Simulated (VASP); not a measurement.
Method: revTPSS meta-GGA, VASP's PBE PAW potentials (set 64) (plane waves; VASP 6.6.1).

A VASP calculation is set up with these files.

**INCAR**
```
SYSTEM = Sb atom
PREC = Normal
ENCUT = 520
EDIFF = 1E-6
NELM = 200
ALGO = All
LREAL = .FALSE.
LASPH = .TRUE.
ISMEAR = 0
SIGMA = 0.01
METAGGA = RTPSS
LMIXTAU = .TRUE.
LMAXMIX = 4
ISPIN = 2
MAGMOM = 3
LORBIT = 10
LWAVE = .FALSE.
LCHARG = .FALSE.
ISYM = 0
NUPDOWN = 3
```

POSCAR:
```
Sb atom
1
   12.0000000000     0.0000000000     0.0000000000
    0.0000000000    12.5000000000     0.0000000000
    0.0000000000     0.0000000000    13.0000000000
Sb
1
Direct
  0.0000000000   0.0000000000   0.0000000000
```

KPOINTS:
```
Automatic mesh
0
Gamma
1 1 1
0 0 0
```

POTCAR, in this order: Sb (PBE.64 set). Program: vasp_gam. Read from the step before: WAVECAR.

Output of the run:

OSZICAR:
```
       N       E                     dE             d eps       ncg     rms           ort
SDA:   1     0.173678497450E+02    0.17368E+02    0.00000E+00     8   0.502E-01   0.000E+00
CGA:   2     0.173529322882E+02   -0.14917E-01   -0.14954E-01     8   0.823E-02  -0.379E-03
CGA:   3     0.173500965369E+02   -0.28358E-02   -0.28488E-02     8   0.164E-02  -0.784E-04
CGA:   4     0.173495187490E+02   -0.57779E-03   -0.57926E-03     8   0.393E-03  -0.104E-04
CGA:   5     0.173493692621E+02   -0.14949E-03   -0.14872E-03     8   0.900E-04   0.496E-05
CGA:   6     0.173493350969E+02   -0.34165E-04   -0.33938E-04     8   0.172E-04   0.193E-05
CGA:   7     0.173493289409E+02   -0.61560E-05   -0.61192E-05     8   0.251E-05   0.434E-06
CGA:   8     0.173493280605E+02   -0.88044E-06   -0.86533E-06     8   0.350E-06   0.237E-06
   1 F= 0.17349328E+02 E0= 0.17349328E+02  d E =-.124277E-11  mag=     3.0000
```

OUTCAR:
```
------------------------ aborting loop because EDIFF is reached ----------------------------------------
  FORCE on cell =-STRESS in cart. coord.  units (eV):
  Direction    XX          YY          ZZ          XY          YZ          ZX
  --------------------------------------------------------------------------------------
  Total        0.0000071      0.0000125     -0.0004863     -0.0000000     -0.0000000     -0.0000000
  in kB        0.0000058      0.0000103     -0.0003996     -0.0000000     -0.0000000     -0.0000000
  external PRESSURE =      -0.0001278 kB  Pullay stress =       0.0000000 kB
  volume of cell :     1950.00
      direct lattice vectors                 reciprocal lattice vectors
    12.000000000  0.000000000  0.000000000     0.083333333  0.000000000  0.000000000
     0.000000000 12.500000000  0.000000000     0.000000000  0.080000000  0.000000000
     0.000000000  0.000000000 13.000000000     0.000000000  0.000000000  0.076923077
 POSITION                                       TOTAL-FORCE (eV/Angst)
 -----------------------------------------------------------------------------------
      0.00000      0.00000      0.00000         0.000000      0.000000      0.000000
 -----------------------------------------------------------------------------------
    total drift:                                0.000000      0.000000      0.000000
  FREE ENERGIE OF THE ION-ELECTRON SYSTEM (eV)
  ---------------------------------------------------
  free  energy   TOTEN  =        17.3493280605 eV

  energy  without entropy=       17.3493280605  energy(sigma->0) =       17.34932806

 total charge

# of ion       s       p       d       tot
------------------------------------------
    1        1.221   1.097   0.000   2.318

 magnetization (x)

# of ion       s       p       d       tot
------------------------------------------
    1       -0.000   1.097   0.000   1.097
```
(Selected blocks of OUTCAR.)

**OUTCAR**
```
 val. band max:       -5.3929606094   @ k =   0.0000   0.0000   0.0000

 cond. band min:      -3.3394277231   @ k =   0.0000   0.0000   0.0000


 Fermi energy:        -5.3447998186

 spin component 1

 k-point     1 :       0.0000    0.0000    0.0000
  band No.  band energies     occupation
      1     -13.4350      1.00000
      2      -5.3930      1.00000
      3      -5.3930      1.00000
      4      -5.3930      1.00000
      5      -0.3963      0.00000
      6       0.6437      0.00000
      7       0.6449      0.00000
      8       0.6813      0.00000

 Fermi energy:       -11.1761008915

 spin component 2

 k-point     1 :       0.0000    0.0000    0.0000
  band No.  band energies     occupation
      1     -11.2238      1.00000
      2      -3.3394      0.00000
      3      -3.3393      0.00000
      4      -3.3392      0.00000
      5      -0.0167      0.00000
      6       0.8834      0.00000
      7       0.9834      0.00000
      8       1.0219      0.00000
```

The three 5p electrons have parallel spins, as in the atom's quartet ground state. Unless said otherwise, spin-orbit coupling is left out, though it shifts the bands of the heavy elements here.

The cell is a free atom in a box.
